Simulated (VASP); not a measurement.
Calculation: PBE GGA, VASP's PBE PAW potentials (set 64) (plane waves; VASP 6.6.1).

VASP ran on this input.

### KPOINTS
```
k-points along high-symmetry lines
15
Line-mode
Reciprocal
  0.000000   0.000000   0.000000 ! GAMMA
 -0.500000  -0.500000   0.000000 ! X

 -0.500000  -0.500000   0.000000 ! X
 -0.375000  -0.375000   0.250000 ! U

 -0.375000  -0.000000   0.375000 ! K
  0.000000   0.000000   0.000000 ! GAMMA

  0.000000   0.000000   0.000000 ! GAMMA
 -0.000000  -0.000000   0.500000 ! L

 -0.000000  -0.000000   0.500000 ! L
 -0.500000  -0.250000   0.250000 ! W

 -0.500000  -0.250000   0.250000 ! W
 -0.500000  -0.500000   0.000000 ! X
```

INCAR:
```
SYSTEM = CrAl
PREC = Accurate
ENCUT = 400
EDIFF = 1E-7
NELM = 100
ALGO = Normal
LREAL = .FALSE.
LASPH = .TRUE.
ISMEAR = 0
SIGMA = 0.05
GGA = PE
LMAXMIX = 4
ISPIN = 2
MAGMOM = 3.7 -0.0
LORBIT = 11
LWAVE = .FALSE.
LCHARG = .FALSE.
ICHARG = 11
```

File POSCAR:
```
CrAl
1
    0.0000000000     2.9782171545     2.9782171545
    2.9782171545     0.0000000000     2.9782171545
    2.9782171545     2.9782171545     0.0000000000
Cr Al
1 1
Direct
  0.0000000000   0.0000000000   0.0000000000
  0.2500000000   0.2500000000   0.2500000000
```

POTCAR, in this order: Cr_pv Al (PBE.64 set). Program: vasp_std. Read from the step before: CHGCAR.

The resulting files:

OSZICAR:
```
       N       E                     dE             d eps       ncg     rms          rms(c)
DAV:   1     0.545575935341E+02    0.54558E+02   -0.72905E+03  5936   0.805E+02
DAV:   2    -0.867316576040E+01   -0.63231E+02   -0.58481E+02  4790   0.209E+02
DAV:   3    -0.102615403346E+02   -0.15884E+01   -0.15769E+01  5812   0.385E+01
DAV:   4    -0.102979972778E+02   -0.36457E-01   -0.36412E-01  6548   0.477E+00
DAV:   5    -0.102986226435E+02   -0.62537E-03   -0.62503E-03  6267   0.486E-01
DAV:   6    -0.102986391566E+02   -0.16513E-04   -0.16513E-04  6537   0.626E-02
DAV:   7    -0.102986393409E+02   -0.18429E-06   -0.18425E-06  6294   0.759E-03
DAV:   8    -0.102986393462E+02   -0.52587E-08   -0.52733E-08  4791   0.121E-03
   1 F= -.10298639E+02 E0= -.10297675E+02  d E =-.192965E-02  mag=     4.2156
```

File OUTCAR:
```



 magnetization (x)

# of ion       s       p       d       tot
------------------------------------------
    1        0.085   0.036   3.757   3.878
    2       -0.026   0.043   0.000   0.017
--------------------------------------------------
tot          0.059   0.078   3.757   3.894
```
(Selected blocks of OUTCAR.)

### OUTCAR
```
 val. band max:        3.2914653190   @ k =  -0.5000  -0.3036   0.1964

 cond. band min:       3.2983351511   @ k =  -0.5000  -0.3750   0.1250



 spin component 1

 k-point     1 :       0.0000    0.0000    0.0000
  band No.  band energies     occupation
      1     -40.8474      1.00000
      2     -40.8474      1.00000
      3     -40.8474      1.00000
      4      -3.8719      1.00000
      5       1.1856      1.00000
      6       1.1856      1.00000
      7       1.1856      1.00000
      8       1.8836      1.00000
      9       1.8836      1.00000
     10       8.4723      0.00000
     11       8.4723      0.00000
     12       8.4723      0.00000
     13       9.1384      0.00000

 k-point     2 :      -0.0357   -0.0357    0.0000
  band No.  band energies     occupation
      1     -40.8474      1.00000
      2     -40.8474      1.00000
      3     -40.8474      1.00000
      4      -3.8519      1.00000
      5       1.1771      1.00000
      6       1.1905      1.00000
      7       1.1905      1.00000
      8       1.8778      1.00000
      9       1.8865      1.00000
     10       8.2063      0.00000
     11       8.2063      0.00000
     12       8.3574      0.00000
     13       9.0598      0.00000

 k-point     3 :      -0.0714   -0.0714    0.0000
  band No.  band energies     occupation
      1     -40.8476      1.00000
      2     -40.8475      1.00000
      3     -40.8474      1.00000
      4      -3.7922      1.00000
      5       1.1518      1.00000
      6       1.2052      1.00000
      7       1.2052      1.00000
      8       1.8607      1.00000
      9       1.8950      1.00000
     10       7.7683      0.00000
     11       7.7683      0.00000
     12       8.0661      0.00000
     13       8.8843      0.00000

 k-point     4 :      -0.1071   -0.1071    0.0000
  band No.  band energies     occupation
      1     -40.8476      1.00000
      2     -40.8476      1.00000
...
```

The density is held fixed in this step, so its total energy and stress have no physical meaning. The moments are summed over the k-points of the band path only, so they aren't those of a regular mesh. The crystal is a metal in this run: the band edges listed are only the levels on the path nearest the Fermi level, and their small distance is no band gap. The moments were started parallel, and other spin orders were not tried in this run.

The structure was generated: CrAl was put into the zinc blende type (F-43m), which need not be its known phase. It was relaxed first.
